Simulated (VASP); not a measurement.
# Ga2PtSeS3 in VASP: single point with PBE

Aim: the single point of Ga2PtSeS3 with PBE.

Program: VASP 6.6.1. These are calculated values, not measurements. Logs are shortened: lines on timing, memory, paths and dates and some standing lists are left out, and cuts for length are marked.

### Step 1. The cell of the first run

The cell holds a slab with vacuum, 7 atoms: a = 3.610 Å, b = 3.610 Å, c = 43.400 Å, α = 90.00°, β = 90.00°, γ = 120.00°.

### Step 2. Single point, PBE

Contents of INCAR:

```
ALGO = Normal ; DIPOL = 0.5 0.5 0.499
EDIFF = 1E-6 ; ENCUT = 520
GGA = PE ; IDIPOL = 3
ISIF = 2 ; ISMEAR = 0
LASPH = True ; LCHARG = False
LDIPOL = True ; LREAL = False
LUSENCCL = False ; LWAVE = False
NBANDS = 39 ; NELM = 80
PREC = Accurate ; SIGMA = 0.01
```

Contents of KPOINTS:

```
k-points
0
Gamma
  6 6 1
```

Contents of POSCAR:

```
Ga2PtSeS3
1.0
    3.6100151772      0.0000000000      0.0000000000
   -1.8050075886      3.1263648515      0.0000000000
    0.0000000000      0.0000000000     43.4000000000
Pt S Se Ga
1 3 1 2
Direct
    0.0000000000      0.0000000000      0.4152979901
    0.3333333333      0.6666666667      0.4433591234
    0.0000000000      0.0000000000      0.6160818933
    0.0000000000      0.0000000000      0.5098357829
    0.6666666667      0.3333333333      0.3839181067
    0.6666666667      0.3333333333      0.5911254364
    0.6666666667      0.3333333333      0.5346666250
```

Potentials or basis: VASP PAW PBE potentials, release 64 (Pt, S, Se, Ga_d).

Launch:

```
> cat potpaw_PBE.64/Pt/POTCAR potpaw_PBE.64/S/POTCAR potpaw_PBE.64/Se/POTCAR potpaw_PBE.64/Ga_d/POTCAR > POTCAR
> mpirun -np 1 vasp_std > vasp.out
```

OUTCAR:

```text
EDIFF = 1E-6
   ENCUT = 520
   GGA = PE
   ISIF = 2
   ISMEAR = 0
   LASPH = True
   LREAL = False
   NELM = 80
   PREC = Accurate

 ion  position               nearest neighbor table
   1  0.000  0.000  0.415-   2 2.41   2 2.41   2 2.41   5 2.49   5 2.49   5 2.49
   2  0.333  0.667  0.443-   1 2.41   1 2.41   1 2.41
   3  0.000  0.000  0.616-   6 2.35   6 2.35   6 2.35
   4  0.000  0.000  0.510-   7 2.35   7 2.35   7 2.35
   5  0.667  0.333  0.384-   1 2.49   1 2.49   1 2.49
   6  0.667  0.333  0.591-   3 2.35   3 2.35   3 2.35   7 2.45
   7  0.667  0.333  0.535-   4 2.35   4 2.35   4 2.35   6 2.45

  LATTYP: Found a hexagonal cell.
 ALAT       =     3.6100151772
 C/A-ratio  =    12.0221101213

  Lattice vectors:

 A1 = (   3.6100151772,   0.0000000000,   0.0000000000)
 A2 = (  -1.8050075886,   3.1263648515,   0.0000000000)
 A3 = (   0.0000000000,   0.0000000000,  43.4000000000)

Analysis of symmetry for initial positions (statically):
=====================================================================
 Subroutine PRICEL returns:
 Original cell was already a primitive cell.

 Routine SETGRP: Setting up the symmetry group for a
 hexagonal supercell.

 Subroutine GETGRP returns: Found  6 space group operations
 (whereof  6 operations were pure point group operations)
 out of a pool of 24 trial point group operations.

The static configuration has the point symmetry C_3v.

Analysis of symmetry for dynamics (positions and initial velocities):
=====================================================================
 Subroutine PRICEL returns:
 Original cell was already a primitive cell.

 Routine SETGRP: Setting up the symmetry group for a
 hexagonal supercell.

 Subroutine GETGRP returns: Found  6 space group operations
 (whereof  6 operations were pure point group operations)
 out of a pool of 24 trial point group operations.

The dynamic configuration has the point symmetry C_3v.

 Subroutine INISYM returns: Found  6 space group operations
 (whereof  6 operations are pure point group operations),
 and found     1 'primitive' translations

----------------------------------------------------------------------------------------

                                     Primitive cell

  volume of cell :     489.8221

[... 88 lines left out ...]
   POTIM  = 0.5000    time-step for ionic-motion
   TEBEG  =    0.0;   TEEND  =   0.0 temperature during run
   PSTRESS=    0.0 pullay stress
   NELECT =      60.0000    total number of electrons
   NUPDOWN=      -1.0000    fix difference up-down
   EMIN   =  10.00;   EMAX   =-10.00  energy-range for DOS
   EFERMI =   0.00;   METHOD = LEGACY
   ISMEAR =     0;   SIGMA  =   0.01  broadening in eV -4-tet -1-fermi 0-gaus
   EFERMI_NEDOS =   21; number of points for ismear=-14 and -15
   IALGO  =     38    algorithm
   IMIX   =      4    mixing-type and parameters
     AMIX     =   0.40;   BMIX     =  1.00
     AMIX_MAG =   1.60;   BMIX_MAG =  1.00
  volume/ion in A,a.u.               =      69.97       472.21
  Fermi-wavevector in a.u.,A,eV,Ry     =   0.813041  1.536425  8.993936  0.661036
  Thomas-Fermi vector in A             =   1.922694
   LORBIT       =      0    0 simple, 1 ext, 2 COOP (PROOUT), +10 PAW based schemes
   GGA     = PE    functional components
   LHFCALC =     F    Hartree Fock is set to
   AEXX    =    0.0000 exact exchange contribution
   IVDW    =     0    specifies the selected vdW correction
   LEPSILON=     F    determine dielectric tensor
   LRPA    =     F    only Hartree local field effects (RPA)
 non-spin polarized calculation
 Gauss-broadening in eV      SIGMA  =   0.01
  energy-cutoff  :      520.00
  volume of cell :      489.82
 maximum number of plane-waves:     13277
 NGX is ok and might be reduce to    28
   NGX = 13   NGY = 13   NGZ =161

 dipolmoment           0.000000      0.000000     -0.000037 electrons x Angstroem

 number of electron      59.9999998 magnetization

 dipolmoment           0.000000      0.000000      0.038817 electrons x Angstroem

 Free energy of the ion-electron system (eV)
  ---------------------------------------------------
  ext. energy  EPLUGINS =         0.00000000
  ---------------------------------------------------
  free energy    TOTEN  =       -31.39666416 eV

  energy without entropy =      -31.39666416  energy(sigma->0) =      -31.39666416

 E-fermi :  -2.4044     XC(G=0):  -3.2310

 val. band max:       -2.5095466413   @ k =   0.1667   0.0000   0.0000
 cond. band min:      -1.3014005379   @ k =   0.3333   0.3333   0.0000
 fundamental gap:      1.2081461034
 Fermi energy:        -2.4043915097

 k-point     1 :       0.0000    0.0000    0.0000
  band No.  band energies     occupation
      1     -17.2108      2.00000
      2     -17.0824      2.00000
      3     -17.0824      2.00000
      4     -17.0608      2.00000
      5     -17.0254      2.00000
      6     -17.0254      2.00000
[... 283 lines left out ...]
     38       4.2666      0.00000
     39       4.9712      0.00000

------------------------ aborting loop because EDIFF is reached ----------------------------------------

 vacuum level on the upper side and lower side of the slab       (xc-potential included)         0.177        -0.443

  FORCE on cell =-STRESS in cart. coord.  units (eV):
  Direction    XX          YY          ZZ          XY          YZ          ZX
  --------------------------------------------------------------------------------------
  -------------------------------------------------------------------------------------
  Total        1.9677057      1.9677057      1.4945591      0.0000000      0.0000000      0.0000000
  in kB        6.4362412      6.4362412      4.8886086      0.0000000      0.0000000      0.0000000
  external PRESSURE =       5.9203636 kB  Pullay stress =       0.0000000 kB

 VOLUME and BASIS-vectors are now :
 -----------------------------------------------------------------------------
  energy-cutoff  :      520.00
  volume of cell :      489.82
      direct lattice vectors                 reciprocal lattice vectors
     3.610015177  0.000000000  0.000000000     0.277007146  0.159930150 -0.000000000
    -1.805007589  3.126364851  0.000000000     0.000000000  0.319860300  0.000000000
     0.000000000  0.000000000 43.400000000     0.000000000 -0.000000000  0.023041475

 POSITION                                       TOTAL-FORCE (eV/Angst)
 -----------------------------------------------------------------------------------
      0.00000      0.00000     18.02393         0.000000      0.000000     -0.047245
     -0.00000      2.08424     19.24179         0.000000     -0.000000     -0.058660
      0.00000      0.00000     26.73795         0.000000     -0.000000      0.089943
      0.00000      0.00000     22.12687         0.000000      0.000000      0.029145
      1.80501      1.04212     16.66205         0.000000     -0.000000     -0.094577
      1.80501      1.04212     25.65484        -0.000000      0.000000      0.061594
      1.80501      1.04212     23.20453         0.000000     -0.000000      0.019800
 -----------------------------------------------------------------------------------
    total drift:                               -0.000001      0.000000     -0.000195

  FREE ENERGIE OF THE ION-ELECTRON SYSTEM (eV)
  ---------------------------------------------------
  free  energy   TOTEN  =       -31.3966641599 eV

  energy  without entropy=      -31.3966641599  energy(sigma->0) =      -31.39666416

 vacuum level on the upper side and lower side of the slab         3.178         2.550
```

OSZICAR:

```text
N       E                     dE             d eps       ncg     rms          rms(c)
DAV:   1     0.477197097745E+03    0.47720E+03   -0.24324E+04   610   0.134E+03
DAV:   2     0.359548706207E+02   -0.44124E+03   -0.42385E+03   701   0.296E+02
DAV:   3    -0.294451346875E+02   -0.65400E+02   -0.63622E+02   694   0.117E+02
[... 20 lines left out ...]
DAV:  24    -0.313966579325E+02   -0.43026E-05   -0.15014E-07   400   0.113E-02    0.362E-03
DAV:  25    -0.313966593838E+02   -0.14513E-05   -0.76927E-08   371   0.911E-03    0.239E-03
DAV:  26    -0.313966618028E+02   -0.24190E-05   -0.12534E-07   387   0.125E-02    0.465E-04
DAV:  27    -0.313966637051E+02   -0.19023E-05   -0.10551E-07   393   0.588E-03    0.117E-03
DAV:  28    -0.313966641599E+02   -0.45482E-06   -0.55306E-08   378   0.237E-03
   1 F= -.31396664E+02 E0= -.31396664E+02  d E =-.892729E-51
```

It used 57 s of CPU time on 1 × NVIDIA H100 80GB with 1 thread of AMD EPYC 7R13 Processor (Zen 3), with other jobs on the host.

Results:

```yaml
Free_energy: -31.3967 eV
Largest_force: 0.095 eV/Å
Band_gap_on_the_k_mesh: 1.21 eV, indirect (least direct gap 1.43 eV)
```

Forces in eV/Å, atoms in the order of the input:
```
Pt   0.000  0.000 -0.047
S    0.000  0.000 -0.059
S    0.000  0.000  0.090
S    0.000  0.000  0.029
Se   0.000  0.000 -0.095
Ga   0.000  0.000  0.062
Ga   0.000  0.000  0.020
```

Caveat: spin-orbit coupling is left out, which moves the levels of the heavy elements.
